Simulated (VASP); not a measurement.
# Ta2AuF12 (P1) in VASP: further runs

Runs on Ta2AuF12. Level: PBE. Tasks: single point.

Everything below comes from runs of VASP 6.6.1. Logs are shortened: lines on timing, memory, paths and dates and some standing lists are left out, and cuts for length are marked.

### Step 1. The cell of the first run

The typed cell holds 15 atoms: a = 8.980 Å, b = 5.470 Å, c = 5.161 Å, α = 62.94°, β = 91.53°, γ = 104.10°.

### Step 2. Single point, PBE

Contents of INCAR:

```
ALGO = Normal
EDIFF = 1E-6
ENCUT = 520
GGA = PE
ISIF = 2
ISMEAR = 1
LASPH = True
LCHARG = True
LELF = True
LREAL = Auto
LVHAR = True
LWAVE = False
NBANDS = 72
NELM = 60
PREC = Accurate
SIGMA = 0.15
```

Contents of KPOINTS:

```
k-points
0
Gamma
  2 3 3
```

Contents of POSCAR:

```
Ta2AuF12
1.0
    8.9802540000      0.0000000000      0.0000000000
   -1.3328980000      2.8533160000      4.4720550000
   -0.1378120000     -2.5732040000      4.4720550000
F Ta Au
12 2 1
Direct
    0.1251333932      0.7071708286      0.2955625904
    0.8687900986      0.2645373677      0.7182352055
    0.2091256928      0.2913008963      0.6149207401
    0.7892349682      0.6992209245      0.3651736323
    0.4562201334      0.7764082271      0.2418708415
    0.5642435703      0.2443463147      0.6828495717
    0.3674618352      0.2354054916      0.2190600729
    0.6301316092      0.7313736051      0.8068563586
    0.0562307578      0.2732618958      0.2170366358
    0.9187200226      0.7568386021      0.8014722863
    0.2754287649      0.7716467830      0.8181131820
    0.7496301915      0.2613263737      0.1902673567
    0.2715391858      0.5210607658      0.2124561520
    0.7291077039      0.4740035067      0.7900258937
    0.0012813474      0.0002209091     -0.0028344727
```

Potentials or basis: VASP PAW PBE potentials, release 64 (F, Ta_pv, Au).

On the command line:

```sh
$ cat potpaw_PBE.64/F/POTCAR potpaw_PBE.64/Ta_pv/POTCAR potpaw_PBE.64/Au/POTCAR > POTCAR
$ mpirun -np 1 vasp_std > vasp.out
```

OUTCAR:

```text
EDIFF = 1E-6
   ENCUT = 520
   GGA = PE
   ISIF = 2
   ISMEAR = 1
   LASPH = True
   LREAL = Auto
   NELM = 60
   PREC = Accurate

 ion  position               nearest neighbor table
   1  0.125  0.707  0.296-  13 2.01  15 2.17
   2  0.869  0.265  0.718-  14 2.03  15 2.11
   3  0.209  0.291  0.615-  13 1.88  15 2.41
   4  0.789  0.699  0.365-  14 1.97  15 2.40
   5  0.456  0.776  0.242-  13 1.94
   6  0.564  0.244  0.683-  14 1.94
   7  0.367  0.235  0.219-  13 1.95
   8  0.630  0.731  0.807-  14 1.87
   9  0.056  0.273  0.217-  13 2.07  15 2.22
  10  0.919  0.757  0.801-  15 2.01  14 2.02
  11  0.275  0.772  0.818-  13 1.86
  12  0.750  0.261  0.190-  14 1.88
  13  0.272  0.521  0.212-  11 1.86   3 1.88   5 1.94   7 1.95   1 2.01   9 2.07
  14  0.729  0.474  0.790-   8 1.87  12 1.88   6 1.94   4 1.97  10 2.02   2 2.03
  15  0.001  0.000  0.997-  10 2.01   2 2.11   1 2.17   9 2.22   4 2.40   3 2.41

  LATTYP: Found a triclinic cell.
 ALAT       =     9.0685475314
 B/A-ratio  =     0.6031474587
 C/A-ratio  =     1.1289181538
 COS(alpha) =     0.0155552120
 COS(beta)  =     0.2829914878
 COS(gamma) =     0.8620242696

  Lattice vectors:

 A1 = (   1.4707100000,  -0.2801120000,  -8.9441100000)
 A2 = (   1.3328980000,  -2.8533160000,  -4.4720550000)
 A3 = (  -8.8424420000,   2.5732040000,  -4.4720550000)

Analysis of symmetry for initial positions (statically):
=====================================================================
 Subroutine PRICEL returns:
 Original cell was already a primitive cell.

 Routine SETGRP: Setting up the symmetry group for a
 triclinic supercell.

 Subroutine GETGRP returns: Found  1 space group operations
 (whereof  1 operations were pure point group operations)
 out of a pool of  2 trial point group operations.

The static configuration has the point symmetry C_1 .

Analysis of symmetry for dynamics (positions and initial velocities):
=====================================================================
 Subroutine PRICEL returns:
 Original cell was already a primitive cell.

 Routine SETGRP: Setting up the symmetry group for a
 triclinic supercell.

 Subroutine GETGRP returns: Found  1 space group operations
 (whereof  1 operations were pure point group operations)
 out of a pool of  2 trial point group operations.

The dynamic configuration has the point symmetry C_1 .

 Subroutine INISYM returns: Found  1 space group operations
 (whereof  1 operations are pure point group operations),
 and found     1 'primitive' translations

----------------------------------------------------------------------------------------

                                     Primitive cell

  volume of cell :     217.9301

  direct lattice vectors                    reciprocal lattice vectors
     8.980254000  0.000000000  0.000000000     0.111355425  0.024523877  0.017542506
    -1.332898000  2.853316000  4.472055000     0.000000000  0.184280165  0.106034129
    -0.137812000 -2.573204000  4.472055000     0.000000000 -0.184280165  0.117576716

  length of vectors
     8.980254000  5.469671398  5.161360954     0.115365466  0.212608597  0.218594289

  position of ions in fractional coordinates (direct lattice)
     0.125133393  0.707170829  0.295562590
     0.868790099  0.264537368  0.718235206
     0.209125693  0.291300896  0.614920740
     0.789234968  0.699220924  0.365173632
     0.456220133  0.776408227  0.241870842
     0.564243570  0.244346315  0.682849572
     0.367461835  0.235405492  0.219060073
     0.630131609  0.731373605  0.806856359
     0.056230758  0.273261896  0.217036636
     0.918720023  0.756838602  0.801472286
     0.275428765  0.771646783  0.818113182
     0.749630192  0.261326374  0.190267357
     0.271539186  0.521060766  0.212456152
     0.729107704  0.474003507  0.790025894
     0.001281347  0.000220909  0.997165527

  ion indices of the primitive-cell ions
   primitive index   ion index
                 1           1
                 2           2
                 3           3
                 4           4
                 5           5
                 6           6
                 7           7
                 8           8
                 9           9
                10          10
                11          11
                12          12
                13          13
                14          14
                15          15

----------------------------------------------------------------------------------------

 KPOINTS: k-points

Automatic generation of k-mesh.
 Grid dimensions read from file:
 generate k-points for:    2    3    3

 Generating k-lattice:

  Cartesian coordinates                     Fractional coordinates (reciprocal lattice)
     0.055677712  0.012261939  0.008771253     0.500000000  0.000000000 -0.000000000
     0.000000000  0.061426722  0.035344710     0.000000000  0.333333333  0.000000000
     0.000000000 -0.061426722  0.039192239     0.000000000  0.000000000  0.333333333

  Length of vectors
     0.057682733  0.070869532  0.072864763

  Shift w.r.t. Gamma in fractional coordinates (k-lattice)
     0.000000000  0.000000000  0.000000000

 Subroutine IBZKPT returns following result:
 ===========================================

 Found     10 irreducible k-points:

 Following reciprocal coordinates:
            Coordinates               Weight
  0.000000  0.000000  0.000000      1.000000
  0.500000  0.000000  0.000000      1.000000
  0.000000  0.333333  0.000000      2.000000
  0.500000  0.333333  0.000000      2.000000
  0.000000  0.000000  0.333333      2.000000
  0.500000  0.000000  0.333333      2.000000
  0.000000  0.333333  0.333333      2.000000
  0.500000  0.333333  0.333333      2.000000
  0.000000 -0.333333  0.333333      2.000000
  0.500000 -0.333333  0.333333      2.000000
   k-points           NKPTS =     10   k-points in BZ     NKDIM =     10   number of bands    NBANDS=     72
   number of dos      NEDOS =    301   number of ions     NIONS =     15
   total plane-waves  NPLWV = 117600
   dimension x,y,z NGX =    70 NGY =   42 NGZ =   40
   dimension x,y,z NGXF=   140 NGYF=   84 NGZF=   80
   ions per type =              12   2   1
   NGX,Y,Z   is equivalent  to a cutoff of  12.96, 12.77, 12.88 a.u.
   NGXF,Y,Z  is equivalent  to a cutoff of  25.92, 25.53, 25.77 a.u.
 SYSTEM =  unknown system
   PREC   = accura    normal or accurate (medium, high low for compatibility)
   ISTART =      0    job   : 0-new  1-cont  2-samecut
   ICHARG =      2    charge: 1-file 2-atom 10-const
   ISPIN  =      1    spin polarized calculation?
   LNONCOLLINEAR =      F non collinear calculations
   LSORBIT =      F    spin-orbit coupling
   LASPH  =      T    aspherical Exc in radial PAW
   ENCUT  =  520.0 eV  38.22 Ry    6.18 a.u.  16.70 10.17  9.60*2*pi/ulx,y,z
   NELM   =     60;   NELMIN=  2; NELMDL= -5     # of ELM steps
   EDIFF  = 0.1E-05   stopping-criterion for ELM
   LREAL  =      T    real-space projection
   EDIFFG = 0.1E-04   stopping-criterion for IOM
   NSW    =      0    number of steps for IOM
   IBRION =     -1    ionic relax: 0-MD 1-quasi-New 2-CG
   NFREE  =      0    steps in history (QN), initial steepest desc. (CG)
   ISIF   =      2    stress and relaxation
   ISYM   =      2    0-nonsym 1-usesym 2-fastsym
   POTIM  = 0.5000    time-step for ionic-motion
   TEBEG  =    0.0;   TEEND  =   0.0 temperature during run
   PSTRESS=    0.0 pullay stress
   NELECT =     117.0000    total number of electrons
   NUPDOWN=      -1.0000    fix difference up-down
   EMIN   =  10.00;   EMAX   =-10.00  energy-range for DOS
   EFERMI =   0.00;   METHOD = LEGACY
   ISMEAR =     1;   SIGMA  =   0.15  broadening in eV -4-tet -1-fermi 0-gaus
   EFERMI_NEDOS =   21; number of points for ismear=-14 and -15
   IALGO  =     38    algorithm
   IMIX   =      4    mixing-type and parameters
     AMIX     =   0.40;   BMIX     =  1.00
     AMIX_MAG =   1.60;   BMIX_MAG =  1.00
  volume/ion in A,a.u.               =      14.53        98.04
  Fermi-wavevector in a.u.,A,eV,Ry     =   1.330550  2.514374 24.087240  1.770362
  Thomas-Fermi vector in A             =   2.459628
   LORBIT       =      0    0 simple, 1 ext, 2 COOP (PROOUT), +10 PAW based schemes
   GGA     = PE    functional components
   LHFCALC =     F    Hartree Fock is set to
   AEXX    =    0.0000 exact exchange contribution
   IVDW    =     0    specifies the selected vdW correction
   LEPSILON=     F    determine dielectric tensor
   LRPA    =     F    only Hartree local field effects (RPA)
 non-spin polarized calculation
 Methfessel and Paxton  Order N= 1 SIGMA  =   0.15
  energy-cutoff  :      520.00
  volume of cell :      217.93
 maximum number of plane-waves:      5890
 NGX is ok and might be reduce to    70
   NGX = 33   NGY = 21   NGZ = 19

 number of electron     117.0000019 magnetization

 Free energy of the ion-electron system (eV)
  ---------------------------------------------------
  ext. energy  EPLUGINS =         0.00000000
  ---------------------------------------------------
  free energy    TOTEN  =       -88.03241708 eV

  energy without entropy =      -87.99043854  energy(sigma->0) =      -88.01842423

 E-fermi :  -0.2268     XC(G=0):  -9.1515

 val. band max:       -0.2297793983   @ k =   0.5000   0.3333   0.3333
 cond. band min:      -0.2261904292   @ k =   0.5000   0.3333   0.0000
 fundamental gap:      0.0035889691
 Fermi energy:        -0.2268489694

 k-point     1 :       0.0000    0.0000    0.0000
  band No.  band energies     occupation
      1     -36.3921      2.00000
      2     -36.3182      2.00000
      3     -36.2564      2.00000
      4     -36.2277      2.00000
      5     -36.2233      2.00000
      6     -36.1867      2.00000
[... 62 lines left out ...]
     69       6.7443      0.00000
     70       7.1287      0.00000

 k-point     2 :       0.5000    0.0000    0.0000
  band No.  band energies     occupation
      1     -36.3921      2.00000
      2     -36.3182      2.00000
      3     -36.2564      2.00000
      4     -36.2277      2.00000
      5     -36.2233      2.00000
      6     -36.1867      2.00000
[... 62 lines left out ...]
     69       6.7914      0.00000
     70       7.1643      0.00000

 k-point     3 :       0.0000    0.3333    0.0000
  band No.  band energies     occupation
      1     -36.3926      2.00000
      2     -36.3186      2.00000
      3     -36.2566      2.00000
      4     -36.2281      2.00000
      5     -36.2235      2.00000
      6     -36.1868      2.00000
[... 500 lines left out ...]
     69       7.0410      0.00000
     70       7.3971      0.00000

 k-point    10 :       0.5000   -0.3333    0.3333
  band No.  band energies     occupation
      1     -36.3933      2.00000
      2     -36.3186      2.00000
      3     -36.2567      2.00000
      4     -36.2282      2.00000
      5     -36.2244      2.00000
      6     -36.1868      2.00000
[... 62 lines left out ...]
     69       6.9521      0.00000
     70       7.6117      0.00000
 [bands above 70 left out]

------------------------ aborting loop because EDIFF is reached ----------------------------------------

  FORCE on cell =-STRESS in cart. coord.  units (eV):
  Direction    XX          YY          ZZ          XY          YZ          ZX
  --------------------------------------------------------------------------------------
  -------------------------------------------------------------------------------------
  Total        1.1703853      4.8849071      0.3649395     -0.5642049     -2.2637563     -1.5020483
  in kB        8.6044335     35.9128379      2.6829605     -4.1479194    -16.6426733    -11.0427519
  external PRESSURE =      15.7334106 kB  Pullay stress =       0.0000000 kB

 VOLUME and BASIS-vectors are now :
 -----------------------------------------------------------------------------
  energy-cutoff  :      520.00
  volume of cell :      217.93
      direct lattice vectors                 reciprocal lattice vectors
     8.980254000  0.000000000  0.000000000     0.111355425  0.024523877  0.017542506
    -1.332898000  2.853316000  4.472055000     0.000000000  0.184280165  0.106034129
    -0.137812000 -2.573204000  4.472055000     0.000000000 -0.184280165  0.117576716

 POSITION                                       TOTAL-FORCE (eV/Angst)
 -----------------------------------------------------------------------------------
      0.14041      1.25724      4.48428         0.149996      0.456055      0.222677
      7.35037     -1.09336      4.39501        -0.334606      0.297703      0.415086
      1.40498     -0.75114      4.05267         0.809286     -0.470079      0.794635
      6.10521      1.05543      4.76003        -0.515055     -1.095789      0.737286
      3.02877      1.59296      4.55380        -1.273418     -1.024639     -1.134777
      4.64726     -1.05991      4.14647         0.743229      0.093520      1.822457
      2.95594      0.10800      2.03240        -1.191533      1.187356      0.877808
      4.57270      0.01063      6.87905        -0.152109     -0.387579     -0.401300
      0.11083      0.22122      2.19264         0.731990      0.514517     -0.710313
      7.13110      0.09715      6.96885         0.212090     -0.119779     -1.882470
      1.33215      0.09658      7.10949        -0.267948      0.189590     -0.572174
      6.35733      0.25605      2.01955        -0.430860      0.300393     -0.472740
      1.71469      0.94006      3.28033         2.158595     -0.378536      0.195182
      5.80690     -0.68042      5.65281        -0.987909      0.677673     -1.898632
     -0.12621     -2.56528      4.46037         0.348252     -0.240406      2.007275
 -----------------------------------------------------------------------------------
    total drift:                               -0.002108     -0.004897      0.006308

  FREE ENERGIE OF THE ION-ELECTRON SYSTEM (eV)
  ---------------------------------------------------
  free  energy   TOTEN  =       -88.0324170798 eV

  energy  without entropy=      -87.9904385435  energy(sigma->0) =      -88.01842423
```

Wall time 3.5 min (1 thread of AMD EPYC 7R43 (Zen 3), shared host); peak memory 0.34 GiB.

What came out:

```
Free energy            : -88.0324 eV
Pressure               : 1.6 GPa
Largest force          : 2.245 eV/Å
Band gap on the k mesh : zero (an odd number of electrons rules out a gap without spin polarisation)
```

Forces in eV/Å, atoms in the order of the input:
```
F    0.150  0.456  0.223
F   -0.335  0.298  0.415
F    0.809 -0.470  0.795
F   -0.515 -1.096  0.737
F   -1.273 -1.025 -1.135
F    0.743  0.094  1.822
F   -1.192  1.187  0.878
F   -0.152 -0.388 -0.401
F    0.732  0.515 -0.710
F    0.212 -0.120 -1.882
F   -0.268  0.190 -0.572
F   -0.431  0.300 -0.473
Ta   2.159 -0.379  0.195
Ta  -0.988  0.678 -1.899
Au   0.348 -0.240  2.007
```

Stress tensor (GPa, compression positive):
```
 0.86 -0.41 -1.10
-0.41  3.59 -1.66
-1.10 -1.66  0.27
```

Levels at points of the mesh, in eV from the Fermi level:
| k point | band 55 | band 56 | band 57 | band 58 | band 59 | band 60 | band 61 | band 62 |
| --- | --- | --- | --- | --- | --- | --- | --- | --- |
| (0.00, 0.00, 0.00) | -1.91 | -1.81 | -1.73 | -0.52 | 0.01 | 2.94 | 3.09 | 3.20 |
| (0.50, 0.00, 0.00) | -1.91 | -1.80 | -1.72 | -0.52 | 0.01 | 2.96 | 3.05 | 3.30 |

Caveat: the k points lie up to 0.46 Å⁻¹ apart, too coarse for converged energies and pressures of a metal; spin-orbit coupling is left out, which moves the levels of the heavy elements; an odd number of electrons without spin polarisation forces a metal; a magnetic or distorted state may lie lower.

[end of part 1 of 2]
